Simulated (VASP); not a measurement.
Runs of VASP 6.6.1 on CuAt. It takes space group P6_3mc (No. 186, hexagonal). Conventional cell: a = 4.344 Å, b = 4.344 Å, c = 7.134 Å, α = 90.00°, β = 90.00°, γ = 120.00°. Cu (site symmetry 3m) has 4 At at 2.66 to 2.67 Å as nearest neighbours. At (site symmetry 3m) has 4 Cu at 2.66 to 2.67 Å as nearest neighbours. The cell was built by a generator and needn't be a form met in nature.

```csv
task,cell,k mesh,cutoff (eV),gap on the mesh (eV),pressure (GPa),largest force (eV/Å)
single point,"P6_3mc, 29.15 Å³/atom",8 × 8 × 6,520,0.03,0.5,0.01
single point,"P6_3mc, 29.2 Å³/atom",8 × 8 × 6,520,0.03,0.5,0.01
relaxation of shape and atoms at fixed volume,relaxed at fixed volume,8 × 8 × 6,600,0.03,0.1,-
single point,"P6_3mc, 35.09 Å³/atom",6 × 6 × 4,520,(a),-4.8,0.04
```

Alike in all rows: level PBEsol; potentials or basis VASP PAW PBE potentials, release 64 (Cu, At); no spin polarisation; smearing gaussian 0.05 eV.

Fill in the values left out.

(a) none.

Caveats: the PAW data sets were made with another functional, which shifts forces and pressure a little; spin-orbit coupling is left out, which moves the levels of the heavy elements.

A k mesh can miss the band edges, and the runs leave out spin-orbit coupling on At.

Wall time of the runs with 4 atoms in the input: PBEsol single point (3 runs), 77 s to 1.9 min each; PBEsol cell relaxation, 7.2 min. They ran on one MPI rank of Intel Xeon Platinum 8488C (Sapphire Rapids). Launch command: `mpirun -np 1 vasp_std > vasp.out`. This isn't a like-for-like benchmark. The hosts were shared with other jobs, which can slow a run.
